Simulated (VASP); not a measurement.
Output of a VASP run:

OUTCAR:
```
 ion  position               nearest neighbor table
   1  0.955  0.250  0.011-  12 2.32  15 2.35  18 2.35   9 2.47  14 2.64  19 2.64   5 3.25   8 3.25
                             7 3.36   6 3.36   6 3.47   7 3.47
   2  0.045  0.750  0.989-  11 2.32  16 2.35  17 2.35  10 2.47  13 2.64  20 2.64   5 3.25   8 3.25
                             7 3.36   6 3.36   6 3.47   7 3.47
   3  0.545  0.750  0.511-  10 2.32  13 2.35  20 2.35  11 2.47  17 2.64  16 2.64   6 3.25   7 3.25
                             5 3.36   8 3.36   5 3.47   8 3.47
   4  0.455  0.250  0.489-   9 2.32  14 2.35  19 2.35  12 2.47  18 2.64  15 2.64   6 3.25   7 3.25
                             5 3.36   8 3.36   5 3.47   8 3.47
   5  0.500  0.000  0.000-  13 2.05  14 2.05   9 2.06  10 2.06  15 2.07  16 2.07   1 3.25   2 3.25
                             3 3.36   4 3.36   3 3.47   4 3.47
   6  0.000  0.000  0.500-  15 2.05  16 2.05  11 2.06  12 2.06  13 2.07  14 2.07   3 3.25   4 3.25
                             1 3.36   2 3.36   1 3.47   2 3.47
   7  0.000  0.500  0.500-  17 2.05  18 2.05  11 2.06  12 2.06  19 2.07  20 2.07   3 3.25   4 3.25
                             1 3.36   2 3.36   1 3.47   2 3.47
   8  0.500  0.500  0.000-  19 2.05  20 2.05   9 2.06  10 2.06  17 2.07  18 2.07   1 3.25   2 3.25
                             3 3.36   4 3.36   3 3.47   4 3.47
   9  0.534  0.250  0.899-   5 2.06   8 2.06   4 2.32   1 2.47
  10  0.466  0.750  0.101-   5 2.06   8 2.06   3 2.32   2 2.47
  11  0.966  0.750  0.399-   6 2.06   7 2.06   2 2.32   3 2.47
  12  0.034  0.250  0.601-   6 2.06   7 2.06   1 2.32   4 2.47
  13  0.296  0.946  0.704-   5 2.05   6 2.07   3 2.35   2 2.64
  14  0.704  0.054  0.296-   5 2.05   6 2.07   4 2.35   1 2.64
  15  0.204  0.054  0.204-   6 2.05   5 2.07   1 2.35   4 2.64
  16  0.796  0.946  0.796-   6 2.05   5 2.07   2 2.35   3 2.64
  17  0.796  0.554  0.796-   7 2.05   8 2.07   2 2.35   3 2.64
  18  0.204  0.446  0.204-   7 2.05   8 2.07   1 2.35   4 2.64
  19  0.704  0.446  0.296-   8 2.05   7 2.07   4 2.35   1 2.64
  20  0.296  0.554  0.704-   8 2.05   7 2.07   3 2.35   2 2.64
  LATTYP: Found a simple orthorhombic cell.
 ALAT       =     5.5486190000
 B/A-ratio  =     1.0208386988
 C/A-ratio  =     1.4251845369
 Subroutine PRICEL returns:
 Original cell was already a primitive cell.
 Subroutine GETGRP returns: Found  8 space group operations
The static configuration has the point symmetry S_2 .
 The point group associated with its full space group is D_2h.
The dynamic configuration has the point symmetry S_2 .
 Subroutine INISYM returns: Found  8 space group operations
 Subroutine IBZKPT returns following result:
 Found     18 irreducible k-points:

 Following reciprocal coordinates:
            Coordinates               Weight
  0.000000  0.000000  0.000000      1.000000
  0.250000  0.000000  0.000000      2.000000
  0.500000  0.000000  0.000000      1.000000
  0.000000  0.333333  0.000000      2.000000
  0.250000  0.333333  0.000000      4.000000
  0.500000  0.333333  0.000000      2.000000
  0.000000  0.000000  0.250000      2.000000
  0.250000  0.000000  0.250000      4.000000
  0.500000  0.000000  0.250000      2.000000
  0.000000  0.333333  0.250000      4.000000
  0.250000  0.333333  0.250000      8.000000
  0.500000  0.333333  0.250000      4.000000
  0.000000  0.000000  0.500000      1.000000
  0.250000  0.000000  0.500000      2.000000
  0.500000  0.000000  0.500000      1.000000
  0.000000  0.333333  0.500000      2.000000
  0.250000  0.333333  0.500000      4.000000
  0.500000  0.333333  0.500000      2.000000
   k-points           NKPTS =     18   k-points in BZ     NKDIM =     18   number of bands    NBANDS=     96
   number of dos      NEDOS =    301   number of ions     NIONS =     20
   total plane-waves  NPLWV = 233280
   dimension x,y,z NGX =    54 NGY =   80 NGZ =   54
   dimension x,y,z NGXF=   108 NGYF=  160 NGZF=  108
   ions per type =               4   4  12
   PREC   = accura    normal or accurate (medium, high low for compatibility)
   ISTART =      0    job   : 0-new  1-cont  2-samecut
   ICHARG =      2    charge: 1-file 2-atom 10-const
   ISPIN  =      1    spin polarized calculation?
   LNONCOLLINEAR =      F non collinear calculations
   LSORBIT =      F    spin-orbit coupling
   INIWAV =      1    electr: 0-lowe 1-rand  2-diag
   ENCUT  =  800.0 eV  58.80 Ry    7.67 a.u.  13.06 18.24 12.80*2*pi/ulx,y,z
   NELM   =    100;   NELMIN=  2; NELMDL= -5     # of ELM steps
   EDIFF  = 0.1E-05   stopping-criterion for ELM
   LREAL  =      T    real-space projection
...
```

File OSZICAR:
```
       N       E                     dE             d eps       ncg     rms          rms(c)
DAV:   1     0.369973944813E+04    0.36997E+04   -0.77245E+04  3768   0.353E+03
DAV:   2     0.121372819946E+04   -0.24860E+04   -0.23411E+04  4216   0.973E+02
DAV:   3     0.321142395530E+03   -0.89259E+03   -0.82268E+03  5248   0.487E+02
DAV:   4    -0.658124004637E+02   -0.38695E+03   -0.37089E+03  5832   0.239E+02
DAV:   5    -0.192117085709E+03   -0.12630E+03   -0.12419E+03  6504   0.118E+02    0.399E+01
DAV:   6    -0.171520922024E+03    0.20596E+02   -0.14768E+02  5640   0.667E+01    0.173E+01
DAV:   7    -0.174297965452E+03   -0.27770E+01   -0.48294E+01  6544   0.304E+01    0.107E+01
DAV:   8    -0.182386677943E+03   -0.80887E+01   -0.11099E+02  5776   0.453E+01    0.201E+01
DAV:   9    -0.173341256500E+03    0.90454E+01   -0.47566E+01  5864   0.314E+01    0.264E+00
DAV:  10    -0.173672951420E+03   -0.33169E+00   -0.36804E+00  6552   0.114E+01    0.135E+00
DAV:  11    -0.173701125680E+03   -0.28174E-01   -0.78994E-01  6896   0.424E+00    0.694E-01
DAV:  12    -0.173705209435E+03   -0.40838E-02   -0.11662E-01  6896   0.213E+00    0.451E-01
DAV:  13    -0.173706445198E+03   -0.12358E-02   -0.28475E-02  6784   0.118E+00    0.161E-01
DAV:  14    -0.173707808324E+03   -0.13631E-02   -0.10264E-02  6512   0.582E-01    0.240E-01
DAV:  15    -0.173706952128E+03    0.85620E-03   -0.40215E-03  6896   0.364E-01    0.122E-01
DAV:  16    -0.173706959558E+03   -0.74303E-05   -0.89114E-04  6864   0.169E-01    0.938E-02
DAV:  17    -0.173706784101E+03    0.17546E-03   -0.13436E-03  6592   0.179E-01    0.234E-02
DAV:  18    -0.173706794810E+03   -0.10709E-04   -0.16298E-04  6744   0.836E-02    0.166E-02
DAV:  19    -0.173706797104E+03   -0.22940E-05   -0.73242E-05  6560   0.459E-02    0.182E-02
DAV:  20    -0.173706793402E+03    0.37023E-05   -0.13203E-05  5008   0.248E-02    0.137E-02
DAV:  21    -0.173706790339E+03    0.30626E-05   -0.17537E-05  5344   0.231E-02    0.499E-03
DAV:  22    -0.173706789852E+03    0.48699E-06   -0.99743E-07  2592   0.111E-02
   1 F= -.17370679E+03 E0= -.17370679E+03  d E =-.242897E-41
```

File OUTCAR:
```
------------------------ aborting loop because EDIFF is reached ----------------------------------------
  FORCE on cell =-STRESS in cart. coord.  units (eV):
  Direction    XX          YY          ZZ          XY          YZ          ZX
  --------------------------------------------------------------------------------------
  Total       25.7551884     25.1081771     26.6258129      0.0000000      0.0000000     -0.0000000
  in kB      166.0322190    161.8612255    171.6447471      0.0000000      0.0000000     -0.0000000
  external PRESSURE =     166.5127305 kB  Pullay stress =       0.0000000 kB
  volume of cell :      248.53
      direct lattice vectors                 reciprocal lattice vectors
     5.664245000  0.000000000  0.000000000     0.176546036  0.000000000  0.000000000
     0.000000000  7.907806000  0.000000000     0.000000000  0.126457326  0.000000000
     0.000000000  0.000000000  5.548619000     0.000000000  0.000000000  0.180225025
  FREE ENERGIE OF THE ION-ELECTRON SYSTEM (eV)
  ---------------------------------------------------
  free  energy   TOTEN  =      -173.7067898522 eV

  energy  without entropy=     -173.7067898522  energy(sigma->0) =     -173.70678985
```
(Selected blocks of OUTCAR.)

POSCAR:
```
LaScO3
1
    5.6642450000     0.0000000000     0.0000000000
    0.0000000000     7.9078060000     0.0000000000
    0.0000000000     0.0000000000     5.5486190000
La Sc O
4 4 12
Direct
  0.9553800000   0.2500000000   0.0114600000
  0.0446200000   0.7500000000   0.9885400000
  0.5446200000   0.7500000000   0.5114600000
  0.4553800000   0.2500000000   0.4885400000
  0.5000000000   0.0000000000   0.0000000000
  0.0000000000   0.0000000000   0.5000000000
  0.0000000000   0.5000000000   0.5000000000
  0.5000000000   0.5000000000   0.0000000000
  0.5337700000   0.2500000000   0.8994800000
  0.4662300000   0.7500000000   0.1005200000
  0.9662300000   0.7500000000   0.3994800000
  0.0337700000   0.2500000000   0.6005200000
  0.2962800000   0.9464800000   0.7036200000
  0.7037200000   0.0535200000   0.2963800000
  0.2037200000   0.0535200000   0.2036200000
  0.7962800000   0.9464800000   0.7963800000
  0.7962800000   0.5535200000   0.7963800000
  0.2037200000   0.4464800000   0.2036200000
  0.7037200000   0.4464800000   0.2963800000
  0.2962800000   0.5535200000   0.7036200000
```

Q: Reconstruct the remaining input files.

A: One answer among several that fit: the input of the run itself, PBE GGA, plane waves, VASP's PBE PAW potentials (set 64).

**KPOINTS**
```
K-points
0
G
  4 3 4
0 0 0
```

### INCAR
```
LWAVE  =  .FALSE.
ISMEAR  =  0   # Gaussian
EDIFF  =  1E-6
ALGO  =  Normal
SIGMA  =  0.01
LMAXMIX  =  6   # l cut-off of mixed one-centre charges
LCHARG  =  .FALSE.
NELM  =  100
ISIF  =  2
LREAL  =  Auto
ENCUT  =  800   # plane-wave cut-off (eV)
PREC  =  Accurate
GGA  =  PE
SYSTEM  =  LaScO3
LASPH  =  .TRUE.   # aspherical one-centre terms
```

POTCAR, in this order: La Sc_sv O (PBE.64 set). Program: vasp_std.

The structure comes from a computed database's LaScO3 entry; how it stands against other phases isn't given here. The cell was not relaxed at this level. The run is one of a series of settings (ENCUT = 800 against the base run), some of them coarse on purpose.
